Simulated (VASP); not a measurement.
# SbAs (F-43m) in VASP: notebook, part 2 of 2

VASP 6.6.1.

## (3) Single point, PBE (cell and atoms relaxed from a first guess)

Input file INCAR:

```
ALGO = Normal ; EDIFF = 1E-6
ENCUT = 520 ; GGA = PE
ISIF = 2 ; ISMEAR = -1
LASPH = True ; LCHARG = False
LREAL = False ; LWAVE = False
NBANDS = 12 ; NELM = 100
PREC = Accurate ; SIGMA = 0.05
```

Input file KPOINTS:

```
k-points
0
Gamma
  9 9 9
```

Input file POSCAR:

```
SbAs
1.0
    0.0000000000      3.2749750562      3.2749750562
    3.2749750562      0.0000000000      3.2749750562
    3.2749750562      3.2749750562      0.0000000000
As Sb
1 1
Direct
    0.0000000000      0.0000000000      0.0000000000
    0.2500000000      0.2500000000      0.2500000000
```

Potentials or basis: VASP PAW PBE potentials, release 64 (As, Sb).

Launch:

```sh
$ cat potpaw_PBE.64/As/POTCAR potpaw_PBE.64/Sb/POTCAR > POTCAR
$ mpirun -np 1 vasp_std > vasp.out
```

OUTCAR:

```text
EDIFF = 1E-6
   ENCUT = 520
   GGA = PE
   ISIF = 2
   ISMEAR = -1
   LASPH = True
   LREAL = False
   NELM = 100
   PREC = Accurate

 ion  position               nearest neighbor table
   1  0.000  0.000  0.000-   2 2.84   2 2.84   2 2.84   2 2.84
   2  0.250  0.250  0.250-   1 2.84   1 2.84   1 2.84   1 2.84

  LATTYP: Found a face centered cubic cell.
 ALAT       =     6.5499501124

  Lattice vectors:

 A1 = (   0.0000000000,   3.2749750562,   3.2749750562)
 A2 = (   3.2749750562,   0.0000000000,   3.2749750562)
 A3 = (   3.2749750562,   3.2749750562,   0.0000000000)

Analysis of symmetry for initial positions (statically):
=====================================================================
 Subroutine PRICEL returns:
 Original cell was already a primitive cell.

 Routine SETGRP: Setting up the symmetry group for a
 face centered cubic supercell.

 Subroutine GETGRP returns: Found 24 space group operations
 (whereof 24 operations were pure point group operations)
 out of a pool of 48 trial point group operations.

The static configuration has the point symmetry T_d .

Analysis of symmetry for dynamics (positions and initial velocities):
=====================================================================
 Subroutine PRICEL returns:
 Original cell was already a primitive cell.

 Routine SETGRP: Setting up the symmetry group for a
 face centered cubic supercell.

 Subroutine GETGRP returns: Found 24 space group operations
 (whereof 24 operations were pure point group operations)
 out of a pool of 48 trial point group operations.

The dynamic configuration has the point symmetry T_d .

 Subroutine INISYM returns: Found 24 space group operations
 (whereof 24 operations are pure point group operations),
 and found     1 'primitive' translations

----------------------------------------------------------------------------------------

                                     Primitive cell

  volume of cell :      70.2512

  direct lattice vectors                    reciprocal lattice vectors
     0.000000000  3.274975056  3.274975056    -0.152672919  0.152672919  0.152672919
     3.274975056  0.000000000  3.274975056     0.152672919 -0.152672919  0.152672919
     3.274975056  3.274975056  0.000000000     0.152672919  0.152672919 -0.152672919

  length of vectors
     4.631514141  4.631514141  4.631514141     0.264437252  0.264437252  0.264437252

  position of ions in fractional coordinates (direct lattice)
     0.000000000  0.000000000  0.000000000
     0.250000000  0.250000000  0.250000000

  ion indices of the primitive-cell ions
   primitive index   ion index
                 1           1
                 2           2

----------------------------------------------------------------------------------------

 KPOINTS: k-points

Automatic generation of k-mesh.
 Grid dimensions read from file:
 generate k-points for:    9    9    9

 Generating k-lattice:

  Cartesian coordinates                     Fractional coordinates (reciprocal lattice)
    -0.016963658  0.016963658  0.016963658     0.111111111  0.000000000  0.000000000
     0.016963658 -0.016963658  0.016963658     0.000000000  0.111111111  0.000000000
     0.016963658  0.016963658 -0.016963658     0.000000000  0.000000000  0.111111111

  Length of vectors
     0.029381917  0.029381917  0.029381917

  Shift w.r.t. Gamma in fractional coordinates (k-lattice)
     0.000000000  0.000000000  0.000000000

 Subroutine IBZKPT returns following result:
 ===========================================

 Found     35 irreducible k-points:

 Following reciprocal coordinates:
            Coordinates               Weight
  0.000000  0.000000  0.000000      1.000000
  0.111111  0.000000  0.000000      8.000000
  0.222222  0.000000  0.000000      8.000000
  0.333333  0.000000  0.000000      8.000000
  0.444444  0.000000  0.000000      8.000000
  0.111111  0.111111  0.000000      6.000000
[... 16 lines left out ...]
 -0.333333  0.333333  0.000000     12.000000
  0.444444  0.444444  0.000000      6.000000
 [... further k-points ...]
   k-points           NKPTS =     35   k-points in BZ     NKDIM =     35   number of bands    NBANDS=     12
   number of dos      NEDOS =    301   number of ions     NIONS =      2
   total plane-waves  NPLWV =  46656
   dimension x,y,z NGX =    36 NGY =   36 NGZ =   36
   dimension x,y,z NGXF=    72 NGYF=   72 NGZF=   72
   ions per type =               1   1
   NGX,Y,Z   is equivalent  to a cutoff of  12.92, 12.92, 12.92 a.u.
   NGXF,Y,Z  is equivalent  to a cutoff of  25.84, 25.84, 25.84 a.u.
 SYSTEM =  unknown system
   PREC   = accura    normal or accurate (medium, high low for compatibility)
   ISTART =      0    job   : 0-new  1-cont  2-samecut
   ICHARG =      2    charge: 1-file 2-atom 10-const
   ISPIN  =      1    spin polarized calculation?
   LNONCOLLINEAR =      F non collinear calculations
   LSORBIT =      F    spin-orbit coupling
   LASPH  =      T    aspherical Exc in radial PAW
   ENCUT  =  520.0 eV  38.22 Ry    6.18 a.u.   8.61  8.61  8.61*2*pi/ulx,y,z
   NELM   =    100;   NELMIN=  2; NELMDL= -5     # of ELM steps
   EDIFF  = 0.1E-05   stopping-criterion for ELM
   LREAL  =      F    real-space projection
   EDIFFG = 0.1E-04   stopping-criterion for IOM
   NSW    =      0    number of steps for IOM
   IBRION =     -1    ionic relax: 0-MD 1-quasi-New 2-CG
   NFREE  =      0    steps in history (QN), initial steepest desc. (CG)
   ISIF   =      2    stress and relaxation
   ISYM   =      2    0-nonsym 1-usesym 2-fastsym
   POTIM  = 0.5000    time-step for ionic-motion
   TEBEG  =    0.0;   TEEND  =   0.0 temperature during run
   PSTRESS=    0.0 pullay stress
   NELECT =      10.0000    total number of electrons
   NUPDOWN=      -1.0000    fix difference up-down
   EMIN   =  10.00;   EMAX   =-10.00  energy-range for DOS
   EFERMI =   0.00;   METHOD = LEGACY
   ISMEAR =    -1;   SIGMA  =   0.05  broadening in eV -4-tet -1-fermi 0-gaus
   EFERMI_NEDOS =   21; number of points for ismear=-14 and -15
   IALGO  =     38    algorithm
   IMIX   =      4    mixing-type and parameters
     AMIX     =   0.40;   BMIX     =  1.00
     AMIX_MAG =   1.60;   BMIX_MAG =  1.00
  volume/ion in A,a.u.               =      35.13       237.04
  Fermi-wavevector in a.u.,A,eV,Ry     =   0.854785  1.615309  9.941195  0.730657
  Thomas-Fermi vector in A             =   1.971434
   LORBIT       =      0    0 simple, 1 ext, 2 COOP (PROOUT), +10 PAW based schemes
   GGA     = PE    functional components
   LHFCALC =     F    Hartree Fock is set to
   AEXX    =    0.0000 exact exchange contribution
   IVDW    =     0    specifies the selected vdW correction
   LEPSILON=     F    determine dielectric tensor
   LRPA    =     F    only Hartree local field effects (RPA)
 non-spin polarized calculation
  energy-cutoff  :      520.00
  volume of cell :       70.25
 maximum number of plane-waves:      1917
   NGX = 17   NGY = 17   NGZ = 17

 number of electron      10.0000000 magnetization

 number of electron       9.9999999 magnetization

 Free energy of the ion-electron system (eV)
  ---------------------------------------------------
  ext. energy  EPLUGINS =         0.00000000
  ---------------------------------------------------
  free energy    TOTEN  =        -8.22299420 eV

  energy without entropy =       -8.20829388  energy(sigma->0) =       -8.21564404

 E-fermi :   3.5457     XC(G=0):  -8.2133

 val. band max:        3.5438963872   @ k =  -0.4444   0.4444   0.0000
 cond. band min:       3.5715288818   @ k =   0.4444   0.3333   0.0000
 fundamental gap:      0.0276324946
 Fermi energy:         3.5456729830

 k-point     1 :       0.0000    0.0000    0.0000
  band No.  band energies     occupation
      1      -8.9515      2.00000
      2      -2.1150      2.00000
      3       1.6812      2.00000
      4       1.6812      2.00000
      5       1.6812      2.00000
      6       4.2507      0.00000
      7       4.2507      0.00000
      8       4.2507      0.00000
      9       8.0139      0.00000
     10      10.6718      0.00000
     11      10.6718      0.00000
     12      12.0260      0.00000
[... 331 lines left out ...]
 k-point    24 :       0.4444    0.4444    0.0000
  band No.  band energies     occupation
      1      -7.2958      2.00000
      2      -5.6383      2.00000
      3      -0.0369      2.00000
      4      -0.0369      2.00000
      5       2.9586      1.99998
      6       3.2066      1.99773
      7       7.9707      0.00000
      8       7.9707      0.00000
      9       9.4719      0.00000
     10      11.0431      0.00000
     11      12.9692      0.00000
     12      12.9723      0.00000

 [... further k-points ...]
[... 5 lines left out ...]
  --------------------------------------------------------------------------------------
  -------------------------------------------------------------------------------------
  Total        0.0210094      0.0210094      0.0210094      0.0000000      0.0000000      0.0000000
  in kB        0.4791485      0.4791485      0.4791485      0.0000000      0.0000000      0.0000000
  external PRESSURE =       0.4791485 kB  Pullay stress =       0.0000000 kB

 VOLUME and BASIS-vectors are now :
 -----------------------------------------------------------------------------
  energy-cutoff  :      520.00
  volume of cell :       70.25
      direct lattice vectors                 reciprocal lattice vectors
     0.000000000  3.274975056  3.274975056    -0.152672919  0.152672919  0.152672919
     3.274975056  0.000000000  3.274975056     0.152672919 -0.152672919  0.152672919
     3.274975056  3.274975056  0.000000000     0.152672919  0.152672919 -0.152672919

 POSITION                                       TOTAL-FORCE (eV/Angst)
 -----------------------------------------------------------------------------------
      0.00000      0.00000      0.00000         0.000000      0.000000      0.000000
      1.63749      1.63749      1.63749        -0.000000     -0.000000     -0.000000
 -----------------------------------------------------------------------------------
    total drift:                               -0.000000     -0.000000     -0.000000

  FREE ENERGIE OF THE ION-ELECTRON SYSTEM (eV)
  ---------------------------------------------------
  free  energy   TOTEN  =        -8.2229941987 eV

  energy  without entropy=       -8.2082938842  energy(sigma->0) =       -8.21564404
```

OSZICAR:

```text
N       E                     dE             d eps       ncg     rms          rms(c)
DAV:   1     0.262943340111E+02    0.26294E+02   -0.36250E+03   840   0.653E+02
DAV:   2    -0.639702125212E+01   -0.32691E+02   -0.31540E+02  1052   0.101E+02
DAV:   3    -0.829493948139E+01   -0.18979E+01   -0.18830E+01  1080   0.237E+01
DAV:   4    -0.831337777108E+01   -0.18438E-01   -0.18436E-01   924   0.291E+00
DAV:   5    -0.831361778875E+01   -0.24002E-03   -0.24002E-03  1028   0.360E-01    0.292E+00
DAV:   6    -0.822876068526E+01    0.84857E-01   -0.46049E-01   876   0.190E+00    0.186E+00
DAV:   7    -0.822504352683E+01    0.37172E-02   -0.24813E-02   948   0.875E-01    0.842E-01
DAV:   8    -0.822290516795E+01    0.21384E-02   -0.55820E-03   904   0.380E-01    0.933E-02
DAV:   9    -0.822291697365E+01   -0.11806E-04   -0.96261E-04   964   0.133E-01    0.421E-02
DAV:  10    -0.822298370980E+01   -0.66736E-04   -0.98876E-05   884   0.537E-02    0.113E-02
DAV:  11    -0.822299284673E+01   -0.91369E-05   -0.17451E-05   964   0.190E-02    0.306E-03
DAV:  12    -0.822299416765E+01   -0.13209E-05   -0.28223E-06   908   0.846E-03    0.130E-03
DAV:  13    -0.822299419874E+01   -0.31090E-07   -0.19812E-07   520   0.223E-03
   1 F= -.82229942E+01 E0= -.82156440E+01  d E =-.147003E-01
```

stdout:

```text
POSCAR found type information on POSCAR AsSb
 POSCAR found :  2 types and       2 ions
 scaLAPACK will be used
 LDA part: xc-table for (Slater+PW92), standard interpolation
 POSCAR, INCAR and KPOINTS ok, starting setup
 FFT: planning ... GRIDC
 FFT: planning ... GRID_SOFT
 FFT: planning ... GRID
 WAVECAR not read
 entering main loop
```

Run time: 16 s. Hardware: 1 thread of AMD EPYC 9R45 (Zen 5), shared host; peak memory 0.18 GiB.

What came out:

```
Free energy            : -8.2230 eV
Pressure               : 0.0 GPa
Band gap on the k mesh : none (metal or under the smearing width)
```

The run has no spin-orbit coupling, so splittings on Sb are missing.

## (4) Relaxation of cell and atoms, PBE (cell and atoms relaxed from a first guess)

Input file INCAR:

```
SYSTEM = SbAs
  PREC = Accurate
  ENCUT = 600
  EDIFF = 1E-6
  ISMEAR = -1
  SIGMA = 0.05
  LREAL = .FALSE.
  LASPH = .TRUE.
  NELM = 100
  ALGO = Normal
  ISIF = 3
  LWAVE = .FALSE.
  LCHARG = .FALSE.
  GGA = PE
  IBRION = 2
  NSW = 100
  EDIFFG = -0.005
```

Input file KPOINTS:

```
regular mesh
0
G
  9 9 9
  0 0 0
```

Input file POSCAR:

```
SbAs
1.0
    0.0000000000      3.1010058871      3.1010058871
    3.1010058871      0.0000000000      3.1010058871
    3.1010058871      3.1010058871      0.0000000000
As Sb
1 1
Direct
    0.0000000000      0.0000000000      0.0000000000
    0.2500000000      0.2500000000      0.2500000000
```

Potentials or basis: VASP PAW PBE potentials, release 64 (As, Sb).

Launch:

```sh
$ cat potpaw_PBE.64/As/POTCAR potpaw_PBE.64/Sb/POTCAR > POTCAR
$ mpirun -np 1 vasp_std > vasp.out
```

OUTCAR:

```text
SYSTEM = SbAs
   PREC = Accurate
   ENCUT = 600
   EDIFF = 1E-6
   ISMEAR = -1
   LREAL = .FALSE.
   LASPH = .TRUE.
   NELM = 100
   ISIF = 3
   GGA = PE
   IBRION = 2
   NSW = 100
   EDIFFG = -0.005

 ion  position               nearest neighbor table
   1  0.000  0.000  0.000-   2 2.69   2 2.69   2 2.69   2 2.69
   2  0.250  0.250  0.250-   1 2.69   1 2.69   1 2.69   1 2.69

  LATTYP: Found a face centered cubic cell.
 ALAT       =     6.2020117742

  Lattice vectors:

 A1 = (   0.0000000000,   3.1010058871,   3.1010058871)
 A2 = (   3.1010058871,   0.0000000000,   3.1010058871)
 A3 = (   3.1010058871,   3.1010058871,   0.0000000000)

Analysis of symmetry for initial positions (statically):
=====================================================================
 Subroutine PRICEL returns:
 Original cell was already a primitive cell.

 Routine SETGRP: Setting up the symmetry group for a
 face centered cubic supercell.

 Subroutine GETGRP returns: Found 24 space group operations
 (whereof 24 operations were pure point group operations)
 out of a pool of 48 trial point group operations.

The static configuration has the point symmetry T_d .
[... 169 lines left out ...]
  -------------------------------------------------------------------------------------
  Total        3.2082698      3.2082698      3.2082698      0.0000000      0.0000000      0.0000000
  in kB       86.1873851     86.1873851     86.1873851      0.0000000      0.0000000      0.0000000
  external PRESSURE =      86.1873851 kB  Pullay stress =       0.0000000 kB
[... 131 lines left out ...]
--------------------------------------- Ionic step        5  -------------------------------------------

 number of electron       9.9999999 magnetization

 Free energy of the ion-electron system (eV)
  ---------------------------------------------------
  ext. energy  EPLUGINS =         0.00000000
  ---------------------------------------------------
  free energy    TOTEN  =        -8.22282334 eV

  energy without entropy =       -8.20816131  energy(sigma->0) =       -8.21549232

 E-fermi :   3.5378     XC(G=0):  -8.2094

 val. band max:        3.5363541568   @ k =  -0.4444   0.4444   0.0000
 cond. band min:       3.5636095185   @ k =   0.4444   0.3333   0.0000
 fundamental gap:      0.0272553617
 Fermi energy:         3.5378360606

 k-point     1 :       0.0000    0.0000    0.0000
  band No.  band energies     occupation
      1      -8.9539      2.00000
      2      -2.1271      2.00000
      3       1.6751      2.00000
      4       1.6751      2.00000
      5       1.6751      2.00000
      6       4.2431      0.00000
      7       4.2431      0.00000
      8       4.2431      0.00000
      9       8.0059      0.00000
[... 265 lines left out ...]
 k-point    24 :       0.4444    0.4444    0.0000
  band No.  band energies     occupation
      1      -7.3003      2.00000
      2      -5.6438      2.00000
      3      -0.0412      2.00000
      4      -0.0412      2.00000
      5       2.9520      1.99998
      6       3.1993      1.99771
      7       7.9584      0.00000
      8       7.9584      0.00000
      9       9.4619      0.00000

 [... further k-points ...]
[... 5 lines left out ...]
  --------------------------------------------------------------------------------------
  -------------------------------------------------------------------------------------
  Total        0.0056182      0.0056182      0.0056182      0.0000000      0.0000000      0.0000000
  in kB        0.1280149      0.1280149      0.1280149      0.0000000      0.0000000      0.0000000
  external PRESSURE =       0.1280149 kB  Pullay stress =       0.0000000 kB
[... 17 lines left out ...]
  FREE ENERGIE OF THE ION-ELECTRON SYSTEM (eV)
  ---------------------------------------------------
  free  energy   TOTEN  =        -8.2228233396 eV

  energy  without entropy=       -8.2081613071  energy(sigma->0) =       -8.21549232

 reached required accuracy - stopping structural energy minimisation
```

OSZICAR:

```text
N       E                     dE             d eps       ncg     rms          rms(c)
DAV:   1     0.337431036767E+02    0.33743E+02   -0.42234E+03   630   0.100E+03
DAV:   2    -0.641579096488E+01   -0.40159E+02   -0.39197E+02   865   0.125E+02
DAV:   3    -0.805552444876E+01   -0.16397E+01   -0.16160E+01   850   0.282E+01
[... 38 lines left out ...]
DAV:   1    -0.822293041380E+01   -0.14655E-03   -0.27300E-03   664   0.289E-01    0.446E-02
DAV:   2    -0.822285385990E+01    0.76554E-04   -0.11379E-04   636   0.632E-02    0.235E-02
DAV:   3    -0.822282438358E+01    0.29476E-04   -0.58250E-05   678   0.409E-02    0.494E-03
DAV:   4    -0.822282326537E+01    0.11182E-05   -0.35325E-06   651   0.107E-02    0.417E-03
DAV:   5    -0.822282333963E+01   -0.74263E-07   -0.17416E-07   321   0.311E-03
   5 F= -.82228233E+01 E0= -.82154923E+01  d E =-.395196E-04
```

Wall time 43 s (1 thread of AMD EPYC 9R45 (Zen 5), shared host); peak memory 0.2 GiB.

Results:

```
Free energy                            : -8.2228 eV
Relaxed volume                         : 35.16 Å³/atom
Relaxed cell                           : a = 4.633 Å, b = 4.633 Å, c = 4.633 Å, α = 60.00°, β = 60.00°, γ = 60.00°
Space group after relaxing (to 0.05 Å) : F-43m (No. 216)
Energy gained by relaxing              : 126.6 meV/atom
Ionic steps                            : 5
Pressure after relaxing                : 0.0 GPa
Band gap on the k mesh                 : none (metal or under the smearing width)
```

Step by step:
| step | energy change (eV) | largest force (eV/Å) | pressure (GPa) | volume (Å³) |
| --- | --- | --- | --- | --- |
| 1 | 0.0000 | 0.0000 | 8.62 | 59.64 |
| 2 | -0.2249 | 0.0000 | -2.03 | 74.59 |
| 3 | -0.2532 | 0.0000 | 0.04 | 70.26 |
| 4 | -0.2532 | 0.0000 | -0.08 | 70.49 |
| 5 | -0.2532 | 0.0000 | 0.01 | 70.32 |

Final structure:
```
As Sb
1.0
     0.00000    3.27597    3.27597
     3.27597    0.00000    3.27597
     3.27597    3.27597    0.00000
As Sb
1 1
Cartesian
  0.0000 0.0000 0.0000
  1.6380 1.6380 1.6380
```

Caveat: the volume moved by over 15 % at a fixed basis, so the end points are rough.

## (5) Overview

| task | spin | cell | cutoff (eV) | gap on the mesh (eV) | pressure (GPa) |
| --- | --- | --- | --- | --- | --- |
| single point | non-collinear, zero start, SOC | as given | 520 | - | 0.1 |
| single point | off | cell and atoms relaxed from a first guess | 520 | none | 0.0 |
| relaxation of cell and atoms | off | relaxed from: cell and atoms relaxed from a first guess | 600 | none | 0.0 |

Alike in all rows: level PBE; potentials or basis VASP PAW PBE potentials, release 64 (As, Sb); k mesh 9 × 9 × 9; smearing fermi-dirac 0.05 eV.

Caveats: the volume moved by over 15 % at a fixed basis, so the end points are rough (some runs).

Total energies depend on the potentials used, so only differences within one code and one set of settings carry meaning.
